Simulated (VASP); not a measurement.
# BHBrOF: screened Coulomb integrals of an active space by constrained RPA

BHBrOF, molecule in box, 5 atoms in the cell.

| Functional | Screened Coulomb integral, mean over all pairs of target states (eV) | Bare Coulomb integral, mean over all pairs (eV) | Screened exchange between different states, mean (eV) | Bare exchange between different states, mean (eV) | Time (s) |
|---|---|---|---|---|---|
| LDA | 5.88 | 7.42 | 0.08 | 0.10 | 648 |
| PBE | 5.83 | 7.35 | 0.07 | 0.09 | 667 |
| r2SCAN | 5.95 | 7.36 | 0.07 | 0.09 | 908 |
| PBE0 | 6.07 | 7.30 | 0.06 | 0.08 | 412 |
| HSE06 | 5.97 | 7.33 | 0.06 | 0.08 | 569 |

Limits: the cutoff lies under the usual one of these potentials, so the numbers hold a basis-set error; state 2 reaches far out, so the box's size bears on the integrals with it; the molecule sits in a small periodic box, and no larger one was tried.

## Input of the first row

INCAR.step1:
```
SYSTEM = BHBrOF
ENCUT = 420
PREC = Accurate
ISMEAR = -1
SIGMA = 0.02
LASPH = .True.
EDIFF = 1E-7
GGA = CA
ALGO = Normal
NELM = 150
LWAVE = .True.
LCHARG = .False.
```

INCAR.step2, as INCAR.step1 but for:
```
- ALGO = Normal
- NELM = 150
+ ALGO = Exact
+ NELM = 1
+ NBANDS = 132
+ LOPTICS = .True.
```

INCAR.step3:
```
SYSTEM = BHBrOF
ENCUT = 420
PREC = Accurate
ISMEAR = -1
SIGMA = 0.02
LASPH = .True.
GGA = CA
ALGO = CRPA
NBANDS = 132
ENCUTGW = 90
PRECFOCK = Fast
LOCALIZED_BASIS = BLOCH
LWAVE = .False.
LCHARG = .False.
NCRPA_BANDS = 12 13
NTARGET_STATES = 12 13
```

KPOINTS:
```
k-points
0
Gamma
  1 1 1
```

POSCAR:
```
BHBrOF
1.0
    6.8600000000      0.0000000000      0.0000000000
    0.0000000000      7.8700000000      0.0000000000
    0.0000000000      0.0000000000      7.0700000000
O B F Br H
1 1 1 1 1
Direct
    0.6354373200      0.5986340500      0.5626732700
    0.5621282800      0.4422299900      0.5394059500
    0.6264140000      0.3179606100      0.6466478100
    0.3645626800      0.3920012700      0.3533521900
    0.5808309100      0.6820393900      0.4789108900
```

Commands (each step's output is kept before the next begins):
```
cat potpaw_LDA.64/O_GW/POTCAR potpaw_LDA.64/B_GW/POTCAR potpaw_LDA.64/F_GW/POTCAR potpaw_LDA.64/Br_GW/POTCAR potpaw_LDA.64/H_GW/POTCAR > POTCAR
cp INCAR.step1 INCAR
mpirun -np 4 vasp_std > vasp.out
cp INCAR.step2 INCAR
mpirun -np 4 vasp_std > vasp.out
cp INCAR.step3 INCAR
mpirun -np 4 vasp_std > vasp.out
```

Changes of the last row against the first:
```
(all steps)
- GGA = CA
+ GGA = PE
+ LHFCALC = True
+ HFSCREEN = 0.2
- cat potpaw_LDA.64/O_GW/POTCAR potpaw_LDA.64/B_GW/POTCAR potpaw_LDA.64/F_GW/POTCAR potpaw_LDA.64/Br_GW/POTCAR potpaw_LDA.64/H_GW/POTCAR > POTCAR
+ cat potpaw_PBE.64/O_GW/POTCAR potpaw_PBE.64/B_GW/POTCAR potpaw_PBE.64/F_GW/POTCAR potpaw_PBE.64/Br_GW/POTCAR potpaw_PBE.64/H_GW/POTCAR > POTCAR
```

VASP 6.6.1 took 648 s on 4 cores (Intel Xeon Platinum 8488C (Sapphire Rapids)), a shared host.
